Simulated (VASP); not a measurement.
VASP runs on Sn (beta) share one base input (PBE GGA, plane waves, VASP's PBE PAW potentials (set 64)) and change the settings named in each case.

**INCAR**
```
! general
SYSTEM  = Sn
PREC    = Accurate
ENCUT   = 400
LREAL   = F
LASPH   = T

! electronic loop
EDIFF   = 1E-6
NELM    = 100
ALGO    = Normal
LMAXMIX = 4

! smearing
ISMEAR  = 1
SIGMA   = 0.1

! functional
GGA     = PE

! ions
ISIF    = 2

! output
LWAVE   = F
LCHARG  = F
```

KPOINTS:
```
Automatic
0
gamma
  12 12 12
0 0 0
```

POSCAR:
```
Sn
1
   -2.8635000000     2.8411840000     1.5992990000
    2.8635000000    -2.8411840000     1.5992990000
    2.8635000000     2.8411840000    -1.5992990000
Sn
2
Direct
  0.2500000000   0.7500000000   0.5000000000
 -0.0000000000   0.0056100000   0.0056100000
```

POTCAR, in this order: Sn_d (PBE.64 set). Program: vasp_std.

```csv
change,pressure (GPa),plane waves
base run,5.27,968
ENCUT = 300,4.85,632
ENCUT = 350,4.89,793
ENCUT = 550,5.29,1544
ENCUT = 575,5.31,1655
ENCUT = 625,5.34,1875
ENCUT = 700,5.34,2208
ENCUT = 775,5.34,2571
```
 Unless said otherwise, spin-orbit coupling is left out, though it shifts the bands of the heavy elements here.

Left out are runs that ran out of time, are held back, or changed the cell or the kind of run, fixed moments of cells without a moment, rows past the twelfth, gaps on odd meshes, pressures of charged cells and columns that move by less than the noise.

The crystal is Sn in a slightly distorted beta structure: the two in-plane axes, equal in tetragonal beta-Sn, differ in length, and one atom is shifted off its ideal site, which lowers the symmetry to C2/m. The cell was not relaxed at this level, forces remain on its atoms.
